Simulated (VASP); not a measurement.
# SnI2 (P-4m2) in VASP: a series of runs, part 2 of 2

VASP 6.6.1.

## 4. Relaxation of cell and atoms, PBE (atoms taken out)

File INCAR:

```
PREC = Accurate ; ENCUT = 600
EDIFF = 1E-7 ; ISMEAR = 0
SIGMA = 0.1 ; LREAL = False
LASPH = True ; NELM = 100
ALGO = Normal ; ISIF = 3
LWAVE = False ; LCHARG = False
GGA = PE ; IBRION = 2
NSW = 90 ; EDIFFG = -0.04
```

File KPOINTS:

```
regular mesh
0
Gamma
  4 4 4
```

File POSCAR:

```
SnI2
1.0
    4.5936097600      0.0000000000      0.0000000000
    0.0000000000      4.5936097600      0.0000000000
    0.0000000000      0.0000000000      6.4963452300
Sn I
1 2
Direct
    0.0000000000      0.0000000000      0.0000000000
    0.5000000000      0.0000000000      0.2500000000
    0.0000000000      0.5000000000      0.7500000000
```

Potentials or basis: VASP PAW PBE potentials, release 64 (Sn_d, I).

On the command line:

```console
> cat potpaw_PBE.64/Sn_d/POTCAR potpaw_PBE.64/I/POTCAR > POTCAR
> mpirun -np 1 vasp_std > vasp.out
```

OUTCAR:

```text
PREC = Accurate
   ENCUT = 600
   EDIFF = 1E-7
   ISMEAR = 0
   LREAL = False
   LASPH = True
   NELM = 100
   ISIF = 3
   GGA = PE
   IBRION = 2
   NSW = 90
   EDIFFG = -0.04

 ion  position               nearest neighbor table
   1  0.000  0.000  0.000-   2 2.81   3 2.81   3 2.81   2 2.81
   2  0.500  0.000  0.250-   1 2.81   1 2.81
   3  0.000  0.500  0.750-   1 2.81   1 2.81

  LATTYP: Found a simple tetragonal cell.
 ALAT       =     4.5936097600
 C/A-ratio  =     1.4142135639

  Lattice vectors:

 A1 = (   4.5936097600,   0.0000000000,   0.0000000000)
 A2 = (   0.0000000000,   4.5936097600,   0.0000000000)
 A3 = (   0.0000000000,   0.0000000000,   6.4963452300)

Analysis of symmetry for initial positions (statically):
=====================================================================
 Subroutine PRICEL returns:
 Original cell was already a primitive cell.

 Routine SETGRP: Setting up the symmetry group for a
 simple tetragonal supercell.

 Subroutine GETGRP returns: Found  8 space group operations
 (whereof  8 operations were pure point group operations)
 out of a pool of 16 trial point group operations.

The static configuration has the point symmetry D_2d.

Analysis of symmetry for dynamics (positions and initial velocities):
=====================================================================
 Subroutine PRICEL returns:
 Original cell was already a primitive cell.

 Routine SETGRP: Setting up the symmetry group for a
 simple tetragonal supercell.

 Subroutine GETGRP returns: Found  8 space group operations
 (whereof  8 operations were pure point group operations)
 out of a pool of 16 trial point group operations.

The dynamic configuration has the point symmetry D_2d.

 Subroutine INISYM returns: Found  8 space group operations
 (whereof  8 operations are pure point group operations),
 and found     1 'primitive' translations
[... 96 lines left out ...]
   ISIF   =      3    stress and relaxation
   ISYM   =      2    0-nonsym 1-usesym 2-fastsym
   POTIM  = 0.5000    time-step for ionic-motion
   TEBEG  =    0.0;   TEEND  =   0.0 temperature during run
   PSTRESS=    0.0 pullay stress
   NELECT =      28.0000    total number of electrons
   NUPDOWN=      -1.0000    fix difference up-down
   EMIN   =  10.00;   EMAX   =-10.00  energy-range for DOS
   EFERMI =   0.00;   METHOD = LEGACY
   ISMEAR =     0;   SIGMA  =   0.10  broadening in eV -4-tet -1-fermi 0-gaus
   EFERMI_NEDOS =   21; number of points for ismear=-14 and -15
   IALGO  =     38    algorithm
   IMIX   =      4    mixing-type and parameters
     AMIX     =   0.40;   BMIX     =  1.00
     AMIX_MAG =   1.60;   BMIX_MAG =  1.00
  volume/ion in A,a.u.               =      45.69       308.36
  Fermi-wavevector in a.u.,A,eV,Ry     =   0.964129  1.821939 12.647220  0.929544
  Thomas-Fermi vector in A             =   2.093734
   LORBIT       =      0    0 simple, 1 ext, 2 COOP (PROOUT), +10 PAW based schemes
   GGA     = PE    functional components
   LHFCALC =     F    Hartree Fock is set to
   AEXX    =    0.0000 exact exchange contribution
   IVDW    =     0    specifies the selected vdW correction
   LEPSILON=     F    determine dielectric tensor
   LRPA    =     F    only Hartree local field effects (RPA)
 conjugate gradient relaxation of ions
 non-spin polarized calculation
 Gauss-broadening in eV      SIGMA  =   0.10
  energy-cutoff  :      600.00
  volume of cell :      137.08
 maximum number of plane-waves:      4604
 NGX is ok and might be reduce to    40
   NGX = 19   NGY = 19   NGZ = 25

--------------------------------------- Ionic step        1  -------------------------------------------

 number of electron      28.0000005 magnetization

 Free energy of the ion-electron system (eV)
  ---------------------------------------------------
  ext. energy  EPLUGINS =         0.00000000
  ---------------------------------------------------
  free energy    TOTEN  =        -7.19593521 eV

  energy without entropy =       -7.19294136  energy(sigma->0) =       -7.19443828

------------------------ aborting loop because EDIFF is reached ----------------------------------------

  FORCE on cell =-STRESS in cart. coord.  units (eV):
  Direction    XX          YY          ZZ          XY          YZ          ZX
  --------------------------------------------------------------------------------------
  -------------------------------------------------------------------------------------
  Total        6.5579731      6.5579731      5.9566250      0.0000000      0.0000000      0.0000000
  in kB       76.6483700     76.6483700     69.6199246      0.0000000      0.0000000      0.0000000
  external PRESSURE =      74.3055549 kB  Pullay stress =       0.0000000 kB
[... 61 lines left out ...]
--------------------------------------- Ionic step        3  -------------------------------------------

 number of electron      27.9999996 magnetization

 Free energy of the ion-electron system (eV)
  ---------------------------------------------------
  ext. energy  EPLUGINS =         0.00000000
  ---------------------------------------------------
  free energy    TOTEN  =        -8.01961608 eV

  energy without entropy =       -8.01961608  energy(sigma->0) =       -8.01961608

 E-fermi :   1.1720     XC(G=0):  -6.5667

 val. band max:        0.7345829436   @ k =   0.5000   0.5000   0.5000
 cond. band min:       1.8098347999   @ k =   0.0000   0.0000   0.5000
 fundamental gap:      1.0752518563
 Fermi energy:         1.1720391522

 k-point     1 :       0.0000    0.0000    0.0000
  band No.  band energies     occupation
      1     -20.6932      2.00000
      2     -20.6909      2.00000
      3     -20.6909      2.00000
      4     -20.6853      2.00000
      5     -20.6810      2.00000
      6     -11.4074      2.00000
[... 397 lines left out ...]
  FREE ENERGIE OF THE ION-ELECTRON SYSTEM (eV)
  ---------------------------------------------------
  free  energy   TOTEN  =        -8.0196160783 eV

  energy  without entropy=       -8.0196160783  energy(sigma->0) =       -8.01961608

 reached required accuracy - stopping structural energy minimisation
```

OSZICAR:

```text
N       E                     dE             d eps       ncg     rms          rms(c)
DAV:   1     0.219197576732E+03    0.21920E+03   -0.13122E+04   650   0.164E+03
DAV:   2     0.178612948025E+02   -0.20134E+03   -0.19752E+03   728   0.345E+02
DAV:   3    -0.635139415007E+01   -0.24213E+02   -0.23717E+02   816   0.122E+02
[... 34 lines left out ...]
DAV:   8    -0.801961510607E+01   -0.42075E-05   -0.49265E-06   654   0.135E-02    0.393E-03
DAV:   9    -0.801961554201E+01   -0.43594E-06   -0.30447E-07   784   0.462E-03    0.216E-03
DAV:  10    -0.801961591182E+01   -0.36981E-06   -0.26875E-07   508   0.411E-03    0.825E-04
DAV:  11    -0.801961604760E+01   -0.13578E-06   -0.14438E-08   358   0.914E-04    0.206E-04
DAV:  12    -0.801961607828E+01   -0.30676E-07   -0.63519E-09   344   0.626E-04
   3 F= -.80196161E+01 E0= -.80196161E+01  d E =-.823681E+00
```

CONTCAR:

```text
SnI2
   1.00000000000000
     4.9865350977563256    0.0000000000000000    0.0000000000000000
     0.0000000000000000    4.9865350977563256    0.0000000000000000
     0.0000000000000000    0.0000000000000000    7.0010712085254756
  Sn              I
     1     2
Direct
     0.0000000000000000    0.0000000000000000    0.0000000000000000
     0.5000000000000000    0.0000000000000000    0.2611429942020264
     0.0000000000000000    0.5000000000000000    0.7388570057979736

  0.00000000E+00  0.00000000E+00  0.00000000E+00
  0.00000000E+00  0.00000000E+00  0.00000000E+00
  0.00000000E+00  0.00000000E+00  0.00000000E+00
```

It took 99 s on 1 thread of AMD EPYC 9R45 (Zen 5), shared host; peak memory 0.28 GiB.

What came out:

| Property | Result |
| --- | --- |
| Free energy | -8.0196 eV |
| Relaxed volume | 58.03 Å³/atom |
| Relaxed cell | a = 4.987 Å, b = 4.987 Å, c = 7.001 Å, α = 90.00°, β = 90.00°, γ = 90.00° |
| Space group after relaxing (to 0.1 Å) | P-4m2 (No. 115) |
| Energy gained by relaxing | 274.6 meV/atom |
| Ionic steps | 3 |
| Pressure after relaxing | 0.0 GPa |
| Largest force after relaxing | 0.011 eV/Å |
| Band gap on the k mesh | 1.08 eV (least direct gap 1.62 eV) |

Forces on the atoms (eV/Å):
```
Sn   0.000  0.000  0.000
I    0.000  0.000  0.011
I    0.000  0.000 -0.011
```

The path:
```
step  energy change (eV)  largest force (eV/Å)  pressure (GPa)  volume (Å³)
   1              0.0000                1.8131            7.43       137.08
   2             -0.7950                0.2467           -0.82       183.56
   3             -0.8237                0.0110            0.02       174.09
```

Final structure:
```
CELL_PARAMETERS angstrom
4.98654 0.00000 0.00000
0.00000 4.98654 0.00000
0.00000 0.00000 7.00107
ATOMIC_POSITIONS crystal
Sn 0.00000 0.00000 0.00000
I 0.50000 0.00000 0.26114
I 0.00000 0.50000 0.73886
```

Levels at points of the mesh, in eV from the valence-band top:
| k point | band 10 | band 11 | band 12 | band 13 | band 14 | band 15 | band 16 | band 17 | band 18 |
| --- | --- | --- | --- | --- | --- | --- | --- | --- | --- |
| (0.00, 0.00, 0.00) | -2.57 | -1.55 | -1.18 | -1.18 | -1.14 | 1.24 | 2.85 | 2.85 | 4.32 |
| (0.50, 0.00, 0.00) | -2.53 | -2.42 | -1.81 | -1.16 | -0.49 | 2.60 | 2.64 | 2.93 | 5.80 |
| (0.50, 0.50, 0.00) | -2.34 | -2.34 | -2.00 | -1.34 | -0.45 | 2.11 | 2.11 | 4.29 | 5.38 |
| (0.00, 0.00, 0.50) | -2.51 | -2.01 | -1.30 | -1.30 | -0.55 | 1.08 | 2.98 | 2.98 | 5.20 |
| (0.50, 0.00, 0.50) | -2.41 | -2.23 | -1.38 | -1.16 | -0.94 | 2.51 | 2.77 | 2.83 | 5.75 |
| (0.50, 0.50, 0.50) | -2.42 | -2.42 | -1.71 | -1.68 | 0.00 | 2.60 | 2.60 | 4.04 | 6.13 |

Caveat: the cell differs from its parent crystal (atoms taken out); the volume moved by over 15 % at a fixed basis, so the end points are rough; spin-orbit coupling is left out, which moves the levels of the heavy elements; this functional lacks dispersion, which binds the layers, so the pressure and a relaxed spacing across them are unreliable. A k mesh can miss the band edges.

## 5. Summary

| task | cell | cutoff (eV) | gap on the mesh (eV) | pressure (GPa) | largest force (eV/Å) |
| --- | --- | --- | --- | --- | --- |
| single point | a = 4.594, b = 4.594, c = 6.496 Å, 3 atoms, atomic positions A | 520 | - | 7.4 | 1.81 |
| single point | a = 4.945, b = 4.945, c = 6.988 Å, 3 atoms, atomic positions B | 520 | 1.14 | 0.0 | 0.02 |
| relaxation of cell and atoms | relaxed from a = 4.594, b = 4.594, c = 6.496 Å, 3 atoms, atomic positions A | 600 | 1.08 | 0.0 | 0.01 |

Alike in all rows: level PBE; potentials or basis VASP PAW PBE potentials, release 64 (Sn_d, I); no spin polarisation; k mesh 4 × 4 × 4; smearing gaussian 0.1 eV.

Caveats: spin-orbit coupling is left out, which moves the levels of the heavy elements; this functional lacks dispersion, which binds the layers, so the pressure and a relaxed spacing across them are unreliable; the cell stands under pressure (at least some runs); forces of over 1 eV/Å act on the atoms, so gaps and moduli don't describe the material at rest (at least some runs); the volume moved by over 15 % at a fixed basis, so the end points are rough (at least some runs).

Total energies depend on the potentials used, so only differences within one code and one set of settings carry meaning.
